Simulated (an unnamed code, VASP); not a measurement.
## Al7Ni10 (partly crystallised Ni59Al41): VASP beside the unnamed code

Aim: how closely do two programs agree when they are given the same cell, functional and k mesh? The cell is taken from a series of runs on this material, whose earlier steps may have relaxed, scaled, displaced or heated it; both programs get it as it stands.

Method: plane waves, with VASP 6.6.1 beside it; LDA, in the unnamed code.

## (1) Set-up

The cell holds 68 atoms: 40 Ni and 28 Al. Its edges and angles: a = 9.483 Å, b = 9.483 Å, c = 9.483 Å, α = 90.0°, β = 90.0°, γ = 90.0°. As first built, before any earlier steps moved the atoms or strained the cell (in the runner's words): 68 atoms (40 Ni, 28 Al) placed at random at 5.03 g/cm^3, melted at 2400 K for 10 ps at fixed volume with the EAM Ni-Al-H potential (Angelo, Moody and Baskes, Modell. Simul. Mater. Sci. Eng. 3, 289 (1995)). Quenched from 2400 K to 300 K at 1000 K/ps and zero pressure, held 5 ps.

## (2) the unnamed code: single point, LDA

The unnamed code runs on its default PAW (the set named soft_2) files.

A single point takes one fixed geometry, so differences don't come from the geometry; what else differs is listed under the comparison.

Input file input.yaml:

```yaml
crystal:
  lattice:
    - [9.48279, 0.0, 0.0]
    - [0.0, 9.48279, 0.0]
    - [0.0, 0.0, 9.48279]
  atoms:
    - { symbol: Ni, position: [0.85874, 0.3318, 0.04161], spin: 0.6 }
    - { symbol: Ni, position: [0.98168, 0.85986, 0.46192], spin: 0.6 }
    - { symbol: Ni, position: [0.18943, 0.34036, 0.36027], spin: 0.6 }
    - { symbol: Ni, position: [0.61766, 0.15223, 0.29238], spin: 0.6 }
    - { symbol: Ni, position: [0.44449, 0.20831, 0.49834], spin: 0.6 }
    - { symbol: Ni, position: [0.21788, 0.70644, 0.65959], spin: 0.6 }
    - { symbol: Ni, position: [0.75451, 0.18912, 0.84919], spin: 0.6 }
    - { symbol: Ni, position: [0.6227, 0.08392, 0.65557], spin: 0.6 }
    - { symbol: Ni, position: [0.96699, 0.45045, 0.22841], spin: 0.6 }
    - { symbol: Ni, position: [0.41835, 0.82331, 0.26612], spin: 0.6 }
    - { symbol: Ni, position: [0.93083, 0.54029, 0.88392], spin: 0.6 }
    - { symbol: Ni, position: [0.57329, 0.83369, 0.69333], spin: 0.6 }
    - { symbol: Ni, position: [0.80582, 0.5138, 0.43044], spin: 0.6 }
    - { symbol: Ni, position: [0.86243, 0.23437, 0.29696], spin: 0.6 }
    - { symbol: Ni, position: [0.33094, 0.36353, 0.85473], spin: 0.6 }
    - { symbol: Ni, position: [0.84423, 0.83995, 0.03642], spin: 0.6 }
    - { symbol: Ni, position: [0.95925, 0.07411, 0.93827], spin: 0.6 }
    - { symbol: Ni, position: [0.9842, 0.34174, 0.49407], spin: 0.6 }
    - { symbol: Ni, position: [0.31652, 0.47301, 0.57006], spin: 0.6 }
    - { symbol: Ni, position: [0.56452, 0.26115, 0.04242], spin: 0.6 }
    - { symbol: Ni, position: [0.78187, 0.58995, 0.08649], spin: 0.6 }
    - { symbol: Ni, position: [0.71472, 0.28022, 0.49577], spin: 0.6 }
    - { symbol: Ni, position: [0.64772, 0.94979, 0.90147], spin: 0.6 }
    - { symbol: Ni, position: [0.09455, 0.46284, 0.68763], spin: 0.6 }
    - { symbol: Ni, position: [0.47754, 0.50725, 0.06516], spin: 0.6 }
    - { symbol: Ni, position: [0.21008, 0.42868, 0.10561], spin: 0.6 }
    - { symbol: Ni, position: [0.72302, 0.78835, 0.48134], spin: 0.6 }
    - { symbol: Ni, position: [0.64864, 0.58017, 0.63944], spin: 0.6 }
    - { symbol: Ni, position: [0.20219, 0.08291, 0.85201], spin: 0.6 }
    - { symbol: Ni, position: [0.06427, 0.21153, 0.14229], spin: 0.6 }
    - { symbol: Ni, position: [0.68507, 0.90035, 0.23965], spin: 0.6 }
    - { symbol: Ni, position: [0.48352, 0.01376, 0.10556], spin: 0.6 }
    - { symbol: Ni, position: [0.62935, 0.63865, 0.30191], spin: 0.6 }
    - { symbol: Ni, position: [0.19167, 0.57129, 0.88877], spin: 0.6 }
    - { symbol: Ni, position: [0.80453, 0.04965, 0.44793], spin: 0.6 }
    - { symbol: Ni, position: [0.96474, 0.1666, 0.68356], spin: 0.6 }
    - { symbol: Ni, position: [0.3638, 0.99959, 0.64349], spin: 0.6 }
    - { symbol: Ni, position: [0.93908, 0.97986, 0.23978], spin: 0.6 }
    - { symbol: Ni, position: [0.54493, 0.44453, 0.44177], spin: 0.6 }
    - { symbol: Ni, position: [0.31326, 0.08096, 0.30244], spin: 0.6 }
    - { symbol: Al, position: [0.68733, 0.39907, 0.21944] }
    - { symbol: Al, position: [0.10784, 0.95713, 0.65544] }
    - { symbol: Al, position: [0.30599, 0.70915, 0.07148] }
    - { symbol: Al, position: [0.66706, 0.45378, 0.90519] }
    - { symbol: Al, position: [0.46341, 0.12438, 0.85669] }
    - { symbol: Al, position: [0.53434, 0.97457, 0.44552] }
    - { symbol: Al, position: [0.36806, 0.86471, 0.86766] }
    - { symbol: Al, position: [0.42786, 0.59994, 0.78495] }
    - { symbol: Al, position: [0.42035, 0.31172, 0.26126] }
    - { symbol: Al, position: [0.08722, 0.58566, 0.44442] }
    - { symbol: Al, position: [0.45501, 0.70097, 0.50436] }
    - { symbol: Al, position: [0.15373, 0.96414, 0.08574] }
    - { symbol: Al, position: [0.54496, 0.34257, 0.68761] }
    - { symbol: Al, position: [0.73792, 0.71243, 0.84346] }
    - { symbol: Al, position: [0.31339, 0.18993, 0.05591] }
    - { symbol: Al, position: [0.87922, 0.7298, 0.27706] }
    - { symbol: Al, position: [0.0495, 0.81661, 0.86132] }
    - { symbol: Al, position: [0.22253, 0.23995, 0.6361] }
    - { symbol: Al, position: [0.7546, 0.09632, 0.09817] }
    - { symbol: Al, position: [0.0423, 0.65416, 0.10451] }
    - { symbol: Al, position: [0.83886, 0.3911, 0.70017] }
    - { symbol: Al, position: [0.34666, 0.55646, 0.30648] }
    - { symbol: Al, position: [0.91905, 0.66431, 0.62609] }
    - { symbol: Al, position: [0.23624, 0.85222, 0.43804] }
    - { symbol: Al, position: [0.82376, 0.94237, 0.70289] }
    - { symbol: Al, position: [0.08019, 0.10434, 0.41671] }
    - { symbol: Al, position: [0.57339, 0.76296, 0.06603] }
    - { symbol: Al, position: [0.07713, 0.3157, 0.90506] }
magnetization:
  spin_polarized: true
kpoints:
  mp_grid: { grid: [2, 2, 2] }
hamiltonian:
  xc: lda
scf:
  occupations: { method: methfessel_paxton, width: 0.15 }
  lower_state_search: "off"
output:
  forces: true
  stress: true
  populations: intrinsic
  dos:
    method: { smearing: { sigma: 0.08 } }
    de: 0.1
    projected: { site_lists: { Al: [Al], Ni: [Ni] } }
  eigenvalues: true
  write_density: true
  write_potential: true
  volumetric_format: npy
```

On the command line:

```sh
$ dft run input.yaml --threads 8 --pin off --max-ram 15872MiB --backend cpu --events-out ev --progress --plain --runs-dir out
```

Numbers of over 12 decimals in the logs are rounded to 6 here.

The program printed:

```text
Engine: dft, x86_64-unknown-linux-gnu
Pseudopotentials: kind: paw
Pseudopotential: Ni, paw, valence charge 18, recommended cutoff 420 eV (normal), Ni.paw
Pseudopotential: Al, paw, valence charge 3, recommended cutoff 420 eV (normal), Al.paw
Functional definition: SPW92
  exchange = slater_x
  correlation = pw_c
Crystal: 68 atoms, lattice volume = 852.724 Å³
Basis set: ecut = 420 eV, 16831 PW (Γ)
Bands: 497, of which v1, the nominal top of the filled ones, is band 402 counted from 1 (401 counted from 0)
Symmetry: 1 space group operations
Space group: P1 (ITA 1), of the structure as read, at distance tolerance 9.5e-5 Å
Magnetic group: BNS 1.1 (UNI 1), of the structure as read, at distance tolerance 9.5e-5 Å
k-points: 8
Non-local potential: Ni, projectors of the file, l = 0: 3, l = 1: 2, l = 2: 3, l = 3: 1
Non-local potential: Al, projectors of the file, l = 0: 2, l = 1: 2, l = 2: 1
PAW form: soft (Blöchl's): semilocal exchange-correlation on the pseudo side does not see the compensation charge
PAW frozen core: Ni, regenerated for the run's functional, and the local potential with it (the file was generated under x = pbe(κ = 0.804, μ = 0.219515), c = pbe(β = 0.066725))
PAW frozen core: Al, regenerated for the run's functional, and the local potential with it (the file was generated under x = pbe(κ = 0.804, μ = 0.219515), c = pbe(β = 0.066725))
PAW one-centre angular grid: Ni, 590 points (default); XC on 64 Gauss nodes
PAW one-centre angular grid: Al, 110 points (default); XC on 64 Gauss nodes
Initial density: superposition of atomic densities (chi_scale 0.1, normalization cell)
Starting moments: Σ|m| = 24 μB on 40 of 68 sites
Initial wavefunctions: pseudopotential atomic-orbital guess
Functional: x = slater, c = lda
SCF iter   1: F=—  HF=-245337.284883 eV  |F-HF|=—  |Δ(HF+E_count)|=         —  Δρ=9.58e-2 (↑2.29e-2 ↓9.58e-2)  dr2=1.61e2  dr2_m=1.32e1  M=5.768 μB ∫|m|=6.815 μB  β_m=0.30  ethr=3.10e-3  ⟨swp⟩=5.0  Hψ=28535  notcnv=0  defer=202
preconditioner: auto → Kerker (q_TF=auto, 2.702 Å⁻¹)  [metal: Δε(μ)=0.000 eV  Ē_g=7.165 eV  σ=0.150 eV  W_gap=0.00  n_scr=256 (ndim 8)  ℏωp=28.0 eV  f_vac=0.000  D(μ)=31.38/eV (n_scr^D=250)]
spin=Collinear: Kerker preconditioning applied to the charge; magnetization (m = ρ↑ − ρ↓) channel mixes plain (no charge-response kernel on spin).
SCF iter   2: F=—  HF=-245326.559405 eV  |F-HF|=—  |Δ(HF+E_count)|=    1.07e1  S|Δr|=    0.00e0  Δρ=3.77e-2 (↑3.77e-2 ↓2.62e-2)  dr2=3.05e1  dr2_m=5.41e0  M=6.519 μB ∫|m|=7.984 μB  β_m=0.30  ethr=3.10e-3  ⟨swp⟩=3.0  Hψ=12787  notcnv=0  defer=1255
SCF iter   3: F=—  HF=-245322.817281 eV  |F-HF|=—  |Δ(HF+E_count)|=    3.74e0  S|Δr|=    0.00e0  Δρ=3.59e-2 (↑1.80e-2 ↓3.59e-2)  dr2=3.38e1  dr2_m=4.10e0  M=5.055 μB ∫|m|=6.332 μB  β_m=0.30  ethr=3.10e-3  ⟨swp⟩=2.4  Hψ=10531  notcnv=0  defer=1232
SCF iter   4: F=—  HF=-245318.249855 eV  |F-HF|=—  |Δ(HF+E_count)|=    4.57e0  S|Δr|=    0.00e0  Δρ=4.58e-2 (↑3.44e-2 ↓4.58e-2)  dr2=5.02e1  dr2_m=2.28e0  M=5.844 μB ∫|m|=7.146 μB  β_m=0.30  ethr=3.10e-3  ⟨swp⟩=3.9  Hψ=11079  notcnv=0  defer=1232
SCF iter   5: F=—  HF=-245317.085287 eV  |F-HF|=—  |Δ(HF+E_count)|=    1.16e0  S|Δr|=    0.00e0  Δρ=2.54e-2 (↑2.54e-2 ↓1.59e-2)  dr2=7.78e0  dr2_m=1.38e0  M=4.752 μB ∫|m|=6.003 μB  β_m=0.30  ethr=3.10e-3  ⟨swp⟩=2.4  Hψ=9339  notcnv=0  defer=1217
SCF iter   6: F=—  HF=-245316.993648 eV  |F-HF|=—  |Δ(HF+E_count)|=   9.16e-2  S|Δr|=    0.00e0  Δρ=1.97e-2 (↑1.97e-2 ↓5.03e-3)  dr2=2.32e0  dr2_m=9.33e-1  M=4.222 μB ∫|m|=5.346 μB  β_m=0.30  ethr=9.68e-4  ⟨swp⟩=2.0  Hψ=6903  notcnv=0  defer=1217
SCF iter   7: F=—  HF=-245317.083991 eV  |F-HF|=—  |Δ(HF+E_count)|=   9.03e-2  S|Δr|=    0.00e0  Δρ=1.40e-2 (↑1.40e-2 ↓6.70e-3)  dr2=8.99e-1  dr2_m=7.03e-1  M=3.675 μB ∫|m|=4.684 μB  β_m=0.30  ethr=2.88e-4  ⟨swp⟩=1.9  Hψ=6826  notcnv=0  defer=1217
SCF iter   8: F=—  HF=-245317.098083 eV  |F-HF|=—  |Δ(HF+E_count)|=   1.41e-2  S|Δr|=    0.00e0  Δρ=1.04e-2 (↑1.04e-2 ↓6.50e-3)  dr2=3.31e-1  dr2_m=5.12e-1  M=3.253 μB ∫|m|=4.157 μB  β_m=0.30  ethr=1.12e-4  ⟨swp⟩=1.2  Hψ=6749  notcnv=0  defer=1217
SCF iter   9: F=—  HF=-245316.995240 eV  |F-HF|=—  |Δ(HF+E_count)|=   1.03e-1  S|Δr|=    0.00e0  Δρ=8.59e-3 (↑6.04e-3 ↓8.59e-3)  dr2=1.57e-1  dr2_m=3.82e-1  M=2.863 μB ∫|m|=3.677 μB  β_m=0.30  ethr=4.12e-5  ⟨swp⟩=2.2  Hψ=10861  notcnv=0  defer=1217
SCF iter  10: F=—  HF=-245317.012037 eV  |F-HF|=—  |Δ(HF+E_count)|=   1.68e-2  S|Δr|=    0.00e0  Δρ=7.96e-3 (↑4.37e-3 ↓7.96e-3)  dr2=9.12e-2  dr2_m=2.85e-1  M=2.538 μB ∫|m|=3.263 μB  β_m=0.30  ethr=1.95e-5  ⟨swp⟩=1.7  Hψ=8095  notcnv=0  defer=1217
SCF iter  11: F=—  HF=-245317.093248 eV  |F-HF|=—  |Δ(HF+E_count)|=   8.12e-2  S|Δr|=    0.00e0  Δρ=6.93e-3 (↑3.84e-3 ↓6.93e-3)  dr2=9.23e-2  dr2_m=2.19e-1  M=2.238 μB ∫|m|=2.883 μB  β_m=0.30  ethr=1.13e-5  ⟨swp⟩=2.0  Hψ=10227  notcnv=0  defer=1217
Mixer restart at iter 11: flushing history
[...]
k-point 7 ↓: bands = [... 398 lower, 12.8836, 12.9447, 13.0206, 13.0572, 13.0980, 13.1471, 13.1863, 13.2690, ... 91 higher]
--- intrinsic populations: 68 sites ---
  site symbol       q [e]    m [muB]
     0     Ni     17.7463    -0.0000
     1     Ni     17.7285     0.0000
     2     Ni     17.7081    -0.0000
     3     Ni     17.7602     0.0000
     4     Ni     17.7374     0.0000
     5     Ni     17.6695     0.0000
     6     Ni     17.7430     0.0000
     7     Ni     17.7455     0.0000
     8     Ni     17.8037    -0.0000
     9     Ni     17.7059     0.0000
    10     Ni     17.6969    -0.0000
    11     Ni     17.7119     0.0000
    12     Ni     17.7578    -0.0000
    13     Ni     17.8096     0.0000
    14     Ni     17.6887     0.0000
    15     Ni     17.7009     0.0000
    16     Ni     17.7245    -0.0000
    17     Ni     17.7965    -0.0000
    18     Ni     17.6893     0.0000
    19     Ni     17.6881     0.0000
    20     Ni     17.6947    -0.0000
    21     Ni     17.8257     0.0000
    22     Ni     17.7143     0.0000
    23     Ni     17.7340     0.0000
[...]
60     Al      3.4116    -0.0000
    61     Al      3.3024    -0.0000
    62     Al      3.2691    -0.0000
    63     Al      3.2485     0.0000
    64     Al      3.4293    -0.0000
    65     Al      3.4515     0.0000
    66     Al      3.4333    -0.0000
    67     Al      3.4794     0.0000
  spilling = 0.000000 (of n_electrons = 804.000000)
```

The job ended after 2.4 min (8 threads of AMD EPYC 9R45 (Zen 5), shared host; peak memory 12 GiB).

The column dr2 measures how far the density is from self-consistency, as an energy; F and HF (Harris–Foulkes) agree once it is small.

(Continued in part 2 of 2.)

[Lines on the potential files, build, host, timing and source positions are cut from VASP's logs without a mark.]

[Logs are printed without paths, hosts, clocks, repeated set-up lines and the standing remarks that a program may print on its own settings, such as how far it seeks lower states.]

[Hosts, paths, dates, database ids (printed as entryN), source tags and the programs' standing remarks are cut or masked in the printed files.]

[VASP runs that did not converge can be left out without a line of their own.]
